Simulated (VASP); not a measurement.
# TlB (F-43m) in VASP: notebook, part 2 of 2

VASP 6.6.1. Earlier steps stand in the parts before.

**3. Relaxation of the atoms, r2SCAN (atoms moved at random, drawn with an rms of 0.02 Å)**

INCAR

```
PREC = Accurate
ENCUT = 520
EDIFF = 1E-7
ISMEAR = 0
SIGMA = 0.05
LREAL = F
LASPH = T
NELM = 60
ALGO = Normal
ISIF = 2
LWAVE = F
LCHARG = F
METAGGA = R2SCAN
LMIXTAU = T
IBRION = 2
NSW = 60
EDIFFG = -0.01
```

KPOINTS

```
Automatic mesh
0
Gamma
  8 8 8
```

POSCAR

```
TlB
1.0
    0.0000000000      2.9122838200      2.9122838200
    2.9122838200      0.0000000000      2.9122838200
    2.9122838200      2.9122838200      0.0000000000
Tl B
1 1
Direct
    0.7500400000      0.7505270000      0.7561200000
    0.0004050000     -0.0010780000     -0.0014520000
```

Potentials or basis: VASP PAW PBE potentials, release 64 (Tl_d, B).

Launch:

```
> cat potpaw_PBE.64/Tl_d/POTCAR potpaw_PBE.64/B/POTCAR > POTCAR
> mpirun -np 1 vasp_std > vasp.out
```

OUTCAR:

```text
PREC = Accurate
   ENCUT = 520
   EDIFF = 1E-7
   ISMEAR = 0
   LREAL = F
   LASPH = T
   NELM = 60
   ISIF = 2
   METAGGA = R2SCAN
   IBRION = 2
   NSW = 60
   EDIFFG = -0.01

 ion  position               nearest neighbor table
   1  0.750  0.751  0.756-   2 2.49   2 2.52   2 2.53   2 2.55
   2  0.000  0.999  0.999-   1 2.49   1 2.52   1 2.53   1 2.55

  LATTYP: Found a face centered cubic cell.
 ALAT       =     5.8245676400

  Lattice vectors:

 A1 = (   0.0000000000,   2.9122838200,   2.9122838200)
 A2 = (   2.9122838200,   0.0000000000,   2.9122838200)
 A3 = (   2.9122838200,   2.9122838200,   0.0000000000)

Analysis of symmetry for initial positions (statically):
=====================================================================
 Subroutine PRICEL returns:
 Original cell was already a primitive cell.

 Routine SETGRP: Setting up the symmetry group for a
 face centered cubic supercell.

 Subroutine GETGRP returns: Found  1 space group operations
 (whereof  1 operations were pure point group operations)
 out of a pool of 48 trial point group operations.

The static configuration has the point symmetry C_1 .

Analysis of symmetry for dynamics (positions and initial velocities):
=====================================================================
 Subroutine PRICEL returns:
 Original cell was already a primitive cell.
[... 303 lines left out ...]

 Free energy of the ion-electron system (eV)
  ---------------------------------------------------
  ext. energy  EPLUGINS =         0.00000000
  ---------------------------------------------------
  free energy    TOTEN  =       -57.28977314 eV

  energy without entropy =      -57.28877193  energy(sigma->0) =      -57.28927253

 E-fermi :   2.9757     XC(G=0):  -9.6295

 val. band max:        2.8648122924   @ k =   0.1250  -0.3750   0.0000
 cond. band min:       3.0028225675   @ k =   0.1250   0.1250  -0.3750
 fundamental gap:      0.1380102751
 Fermi energy:         2.9756849424

 k-point     1 :       0.0000    0.0000    0.0000
  band No.  band energies     occupation
      1      -8.5448      2.00000
      2      -8.5443      2.00000
      3      -8.5437      2.00000
      4      -8.2938      2.00000
      5      -8.2938      2.00000
      6      -6.9294      2.00000
      7       5.1588      0.00000
      8       5.1711      0.00000
      9       5.1743      0.00000
     10       5.1770      0.00000
     11       9.3550      0.00000
     12       9.3596      0.00000
[... 331 lines left out ...]
 k-point    24 :       0.1250    0.1250   -0.1250
  band No.  band energies     occupation
      1      -8.6285      2.00000
      2      -8.4863      2.00000
      3      -8.4783      2.00000
      4      -8.3202      2.00000
      5      -8.2724      2.00000
      6      -6.1393      2.00000
      7       1.8405      2.00000
      8       4.0367      0.00000
      9       4.0491      0.00000
     10       6.9305      0.00000
     11       8.4156      0.00000
     12      10.4390      0.00000

 [... further k-points ...]

------------------------ aborting loop because EDIFF is reached ----------------------------------------

  FORCE on cell =-STRESS in cart. coord.  units (eV):
  Direction    XX          YY          ZZ          XY          YZ          ZX
  --------------------------------------------------------------------------------------
  -------------------------------------------------------------------------------------
  Total       -2.3998646     -2.3998658     -2.3998864      0.0037311     -0.0001596     -0.0000670
  in kB      -77.8334423    -77.8334810    -77.8341475      0.1210091     -0.0051754     -0.0021738
  external PRESSURE =     -77.8336903 kB  Pullay stress =       0.0000000 kB
[... 17 lines left out ...]
  FREE ENERGIE OF THE ION-ELECTRON SYSTEM (eV)
  ---------------------------------------------------
  free  energy   TOTEN  =       -57.2897731366 eV

  energy  without entropy=      -57.2887719332  energy(sigma->0) =      -57.28927253

 reached required accuracy - stopping structural energy minimisation
```

OSZICAR:

```text
N       E                     dE             d eps       ncg     rms          rms(c)
DAV:   1     0.485904248254E+01    0.48590E+01   -0.84487E+03  6240   0.124E+03
DAV:   2    -0.604487536914E+02   -0.65308E+02   -0.63029E+02  7272   0.231E+02
DAV:   3    -0.618222512974E+02   -0.13735E+01   -0.13569E+01  7244   0.305E+01
DAV:   4    -0.618338070309E+02   -0.11556E-01   -0.11550E-01  7172   0.302E+00
[... 55 lines left out ...]
DAV:   5    -0.572897615199E+02   -0.15401E-03   -0.22145E-04  6384   0.138E-01    0.371E-03
DAV:   6    -0.572897728297E+02   -0.11310E-04   -0.12374E-05  6644   0.308E-02    0.110E-03
DAV:   7    -0.572897727481E+02    0.81535E-07   -0.11280E-06  7416   0.106E-02    0.569E-04
DAV:   8    -0.572897730702E+02   -0.32202E-06   -0.10656E-07  4848   0.409E-03    0.230E-04
DAV:   9    -0.572897731366E+02   -0.66473E-07   -0.48834E-08  4348   0.217E-03
   5 F= -.57289773E+02 E0= -.57289273E+02  d E =-.785844E-03
```

Wall time 18 min (1 thread of Intel Xeon Platinum 8375C at 2.90GHz (Ice Lake), shared host); peak memory 0.34 GiB.

What came out:

| Item | Value |
| --- | --- |
| Free energy | -57.2898 eV |
| Energy gained by relaxing | 0.4 meV/atom |
| Ionic steps | 5 |
| Pressure after relaxing | -7.8 GPa |
| Band gap on the k mesh | none (metal or under the smearing width) |

Forces on the atoms (eV/Å):
```
Tl   0.000  0.000 -0.002
B    0.000  0.000  0.002
```

Step by step:
```
step  energy change (eV)  largest force (eV/Å)  pressure (GPa)
   1              0.0000                0.0499           -7.77
   2             -0.0002                0.0415           -7.77
   3             -0.0007                0.0187           -7.78
   4             -0.0007                0.0180           -7.78
   5             -0.0008                0.0022           -7.78
```

Final structure:
```yaml
crystal:
  lattice:
    - [0.00000, 2.91228, 2.91228]
    - [2.91228, 0.00000, 2.91228]
    - [2.91228, 2.91228, 0.00000]
  atoms:
    - { symbol: Tl, position: [0.75038, 0.74988, 0.75218] }
    - { symbol: B, position: [0.00006, 0.99957, 0.00249] }
```

Caveat: the PAW data sets were made with another functional, which shifts forces and pressure a little. Spin-orbit coupling is left out, which matters for the levels of Tl.

**4. Single point, r2SCAN**

INCAR

```
ALGO = Normal
EDIFF = 1E-6
ENCUT = 520
ISIF = 2
ISMEAR = -1
LASPH = True
LCHARG = False
LMIXTAU = True
LREAL = False
LWAVE = False
METAGGA = R2SCAN
NBANDS = 15
NELM = 60
PREC = Accurate
SIGMA = 0.05
```

KPOINTS

```
k-points
0
Gamma
  8 8 8
```

POSCAR

```
TlB
1.0
    0.0000000000      2.9122838200      2.9122838200
    2.9122838200      0.0000000000      2.9122838200
    2.9122838200      2.9122838200      0.0000000000
Tl B
1 1
Direct
    0.7500000000      0.7500000000      0.7500000000
    0.0000000000      0.0000000000      0.0000000000
```

Launch:

```
> cat potpaw_PBE.64/Tl_d/POTCAR potpaw_PBE.64/B/POTCAR > POTCAR
> mpirun -np 1 vasp_std > vasp.out
```

Run time: 54 s. Hardware: 1 thread of Intel Xeon Platinum 8375C at 2.90GHz (Ice Lake), shared host; peak memory 0.19 GiB.

It converged, with:

```yaml
Free_energy: -57.2938 eV
Pressure: -7.8 GPa
Band_gap_on_the_k_mesh: none (metal or under the smearing width)
```

Levels at points of the mesh, in eV from the Fermi level:
```
           k point  band 6  band 7  band 8  band 9  band 10  band 11
(0.00, 0.00, 0.00)   -9.89    2.20    2.22    2.22     2.22     6.40
(0.50, 0.00, 0.00)   -7.38   -4.73    1.01    1.01     2.95     7.31
(0.50, 0.50, 0.00)   -5.74   -5.62   -0.60   -0.60     3.82     3.82
```

Caveat: the PAW data sets were made with another functional, which shifts forces and pressure a little. Spin-orbit coupling is left out, which matters for the levels of Tl.

**5. Relaxation of cell and atoms, r2SCANh**

POSCAR is that of step 4.

INCAR.step1

```
PREC = Accurate
ENCUT = 600
EDIFF = 1E-5
ISMEAR = 0
SIGMA = 0.05
LREAL = False
LASPH = True
NELM = 100
ALGO = Normal
LWAVE = True
LCHARG = False
GGA = PE
```

INCAR.step2

```
PREC = Accurate
ENCUT = 600
EDIFF = 1E-6
ISMEAR = 0
SIGMA = 0.05
LREAL = False
LASPH = True
NELM = 100
ALGO = Normal
ISIF = 3
LWAVE = False
LCHARG = False
METAGGA = R2SCAN
LHFCALC = True
AEXX = 0.1
LMIXTAU = True
PRECFOCK = Fast
IBRION = 2
NSW = 60
EDIFFG = -0.005
ISTART = 1
```

KPOINTS

```
Automatic mesh
0
Gamma
  4 4 4
```

Potentials or basis: VASP PAW PBE potentials, release 64 (Tl_d, B).

Launch:

```
> cat potpaw_PBE.64/Tl_d/POTCAR potpaw_PBE.64/B/POTCAR > POTCAR
> cp INCAR.step1 INCAR
> mpirun -np 1 vasp_std > vasp.out
> cp INCAR.step2 INCAR
> mpirun -np 1 vasp_std > vasp.out
```

OUTCAR:

```text
PREC = Accurate
   ENCUT = 600
   EDIFF = 1E-6
   ISMEAR = 0
   LREAL = False
   LASPH = True
   NELM = 100
   ISIF = 3
   METAGGA = R2SCAN
   LHFCALC = True
   AEXX = 0.1
   PRECFOCK = Fast
   IBRION = 2
   NSW = 60
   EDIFFG = -0.005
   ISTART = 1

 ion  position               nearest neighbor table
   1  0.750  0.750  0.750-   2 2.52   2 2.52   2 2.52   2 2.52
   2  0.000  0.000  0.000-   1 2.52   1 2.52   1 2.52   1 2.52

  LATTYP: Found a face centered cubic cell.
 ALAT       =     5.8245676400

  Lattice vectors:

 A1 = (   0.0000000000,   2.9122838200,   2.9122838200)
 A2 = (   2.9122838200,   0.0000000000,   2.9122838200)
 A3 = (   2.9122838200,   2.9122838200,   0.0000000000)

Analysis of symmetry for initial positions (statically):
=====================================================================
 Subroutine PRICEL returns:
 Original cell was already a primitive cell.

 Routine SETGRP: Setting up the symmetry group for a
 face centered cubic supercell.

 Subroutine GETGRP returns: Found 24 space group operations
 (whereof 24 operations were pure point group operations)
 out of a pool of 48 trial point group operations.

The static configuration has the point symmetry T_d .

Analysis of symmetry for dynamics (positions and initial velocities):
=====================================================================
[... 146 lines left out ...]
  ---------------------------------------------------
  ext. energy  EPLUGINS =         0.00000000
  ---------------------------------------------------
  free energy    TOTEN  =       -52.94929097 eV

  energy without entropy =      -52.93877017  energy(sigma->0) =      -52.94403057

 E-fermi :   3.0458     XC(G=0):  -8.8002

 val. band max:        2.1577435228   @ k =   0.5000   0.5000   0.0000
 cond. band min:       3.0495297294   @ k =   0.5000   0.2500   0.0000
 fundamental gap:      0.8917862066
 Fermi energy:         3.0458303781

 k-point     1 :       0.0000    0.0000    0.0000
  band No.  band energies     occupation
      1      -9.3281      2.00000
      2      -9.3281      2.00000
      3      -9.3281      2.00000
      4      -9.0802      2.00000
      5      -9.0802      2.00000
      6      -7.5977      2.00000
      7       5.3839      0.00000
      8       5.4227      0.00000
      9       5.4227      0.00000
     10       5.4227      0.00000
     11       9.6650      0.00000
     12       9.6650      0.00000
[... 246 lines left out ...]
--------------------------------------- Ionic step        5  -------------------------------------------

 number of electron      16.0000002 magnetization

 Free energy of the ion-electron system (eV)
  ---------------------------------------------------
  ext. energy  EPLUGINS =         0.00000000
  ---------------------------------------------------
  free energy    TOTEN  =       -53.22172025 eV

  energy without entropy =      -53.21119945  energy(sigma->0) =      -53.21645985

 E-fermi :   4.6116     XC(G=0):  -9.6747

 val. band max:        3.5041755724   @ k =   0.5000   0.5000   0.0000
 cond. band min:       4.6153237394   @ k =   0.5000   0.2500   0.0000
 fundamental gap:      1.1111481671
 Fermi energy:         4.6116243881

 k-point     1 :       0.0000    0.0000    0.0000
  band No.  band energies     occupation
      1      -8.0183      2.00000
      2      -8.0183      2.00000
      3      -8.0183      2.00000
      4      -7.5949      2.00000
      5      -7.5949      2.00000
      6      -7.2040      2.00000
      7       7.6347      0.00000
      8       7.6347      0.00000
      9       7.6347      0.00000
     10       8.7259      0.00000
     11      12.1962      0.00000
     12      12.1962      0.00000
[... 132 lines left out ...]
  FREE ENERGIE OF THE ION-ELECTRON SYSTEM (eV)
  ---------------------------------------------------
  free  energy   TOTEN  =       -53.2217202537 eV

  energy  without entropy=      -53.2111994487  energy(sigma->0) =      -53.21645985

 reached required accuracy - stopping structural energy minimisation
```

OUTCAR.step1:

```text
PREC = Accurate
   ENCUT = 600
   EDIFF = 1E-5
   ISMEAR = 0
   LREAL = False
[... 324 lines left out ...]
      4.36843      4.36843      4.36843         0.000000      0.000000      0.000000
      0.00000      0.00000      0.00000        -0.000000     -0.000000     -0.000000
 -----------------------------------------------------------------------------------
    total drift:                               -0.000000     -0.000000     -0.000000

  FREE ENERGIE OF THE ION-ELECTRON SYSTEM (eV)
  ---------------------------------------------------
  free  energy   TOTEN  =        -5.8816803561 eV

  energy  without entropy=       -5.8711595510  energy(sigma->0) =       -5.87641995
```

OSZICAR.step1:

```text
N       E                     dE             d eps       ncg     rms          rms(c)
DAV:   1     0.591891868154E+02    0.59189E+02   -0.86746E+03   192   0.136E+03
DAV:   2    -0.481398497480E+01   -0.64003E+02   -0.61780E+02   220   0.233E+02
DAV:   3    -0.611454892577E+01   -0.13006E+01   -0.12916E+01   224   0.292E+01
DAV:   4    -0.612611510469E+01   -0.11566E-01   -0.11556E-01   224   0.293E+00
DAV:   5    -0.612628712609E+01   -0.17202E-03   -0.17201E-03   236   0.355E-01    0.452E+00
DAV:   6    -0.588515614504E+01    0.24113E+00   -0.44862E-01   208   0.680E+00    0.317E+00
DAV:   7    -0.588092809317E+01    0.42281E-02   -0.10074E-01   216   0.233E+00    0.152E+00
DAV:   8    -0.588165494496E+01   -0.72685E-03   -0.69929E-03   212   0.850E-01    0.883E-02
DAV:   9    -0.588165134396E+01    0.36010E-05   -0.11181E-03   216   0.362E-01    0.299E-02
DAV:  10    -0.588167016548E+01   -0.18822E-04   -0.82130E-05   212   0.783E-02    0.163E-02
DAV:  11    -0.588168136396E+01   -0.11198E-04   -0.45433E-05   212   0.594E-02    0.574E-03
DAV:  12    -0.588168035606E+01    0.10079E-05   -0.33707E-06   112   0.177E-02
   1 F= -.58816804E+01 E0= -.58764200E+01  d E =-.105208E-01
```

Run time: 11 min. Hardware: 1 thread of Intel Xeon Platinum 8375C at 2.90GHz (Ice Lake), shared host; peak memory 0.23 GiB.

Results:

```yaml
Free_energy: -53.2217 eV
Relaxed_volume: 20.25 Å³/atom
Relaxed_cell: a = 3.855 Å, b = 3.855 Å, c = 3.855 Å, α = 60.00°, β = 60.00°, γ = 60.00°
Space_group_after_relaxing_to_0.05_Å: F-43m (No. 216)
Energy_gained_by_relaxing: 136.2 meV/atom
Ionic_steps: 5
Pressure_after_relaxing: 0.0 GPa
Band_gap_on_the_k_mesh: none (metal or under the smearing width)
```

Step by step:
| step | energy change (eV) | largest force (eV/Å) | pressure (GPa) | volume (Å³) |
| --- | --- | --- | --- | --- |
| 1 | 0.0000 | 0.0000 | -8.04 | 49.40 |
| 2 | -0.2709 | 0.0000 | -0.88 | 41.06 |
| 3 | -0.2724 | 0.0000 | -0.04 | 40.52 |
| 4 | -0.2723 | 0.0000 | 0.19 | 40.35 |
| 5 | -0.2724 | 0.0000 | 0.03 | 40.50 |

Final structure:
```xyz
2
Lattice="0.0000 2.7256 2.7256 2.7256 0.0000 2.7256 2.7256 2.7256 0.0000" Properties=species:S:1:pos:R:3 pbc="T T T"
Tl    4.0884    4.0884    4.0884
B     0.0000    0.0000    0.0000
```

Caveat: the k mesh is coarse (spacing up to 0.47 Å⁻¹), so the values aren't converged, least of all with exact exchange; the volume moved by over 15 % at a fixed basis, so the end points are rough; the PAW data sets were made with another functional, which shifts forces and pressure a little. The run has no spin-orbit coupling, so splittings on Tl are missing.

**6. For comparison**

An earlier run on the cell as given: functional PBE; potentials or basis VASP PAW PBE potentials, release 64 (Tl_d, B); cutoff 520 eV; k mesh 8 × 8 × 8; occupations fermi-dirac, width 0.05 eV; no spin polarisation.

- Pressure: -6.4 GPa
- Band gap on the k mesh: none (metal or under the smearing width)

**7. Overview**

```csv
task,level,cell,k mesh,cutoff (eV),smearing,grid for exact exchange (PRECFOCK),exchange at q = 0,mesh quality,gap on the mesh (eV),pressure (GPa),relaxed volume (Å³/atom)
relaxation of cell and atoms,r2SCAN+D3(BJ),relaxed,8 × 8 × 8,600,gaussian 0.05 eV,-,-,not flagged,none,0.0,19.88
relaxation of the atoms,r2SCAN,"atoms relaxed from: atoms moved at random, drawn with an rms of 0.02 Å",8 × 8 × 8,520,gaussian 0.05 eV,-,-,not flagged,none,-7.8,-
single point,r2SCAN,as given,8 × 8 × 8,520,fermi-dirac 0.05 eV,-,-,not flagged,none,-7.8,-
relaxation of cell and atoms,r2SCANh,relaxed,4 × 4 × 4,600,gaussian 0.05 eV,Fast,default,coarse,none,0.0,20.25
single point,PBE,as given,8 × 8 × 8,520,fermi-dirac 0.05 eV,-,-,not flagged,none,-6.4,-
```

Alike in all rows: potentials or basis VASP PAW PBE potentials, release 64 (Tl_d, B); no spin polarisation.

Caveats: some runs use coarse meshes; the PAW data sets were made with another functional, which shifts forces and pressure a little (some runs); the volume moved by over 15 % at a fixed basis, so the end points are rough (some runs); pairwise dispersion overbinds metals, which lowers pressure and volume (some runs).

Total energies depend on the potentials used, so only differences within one code and one set of settings carry meaning.
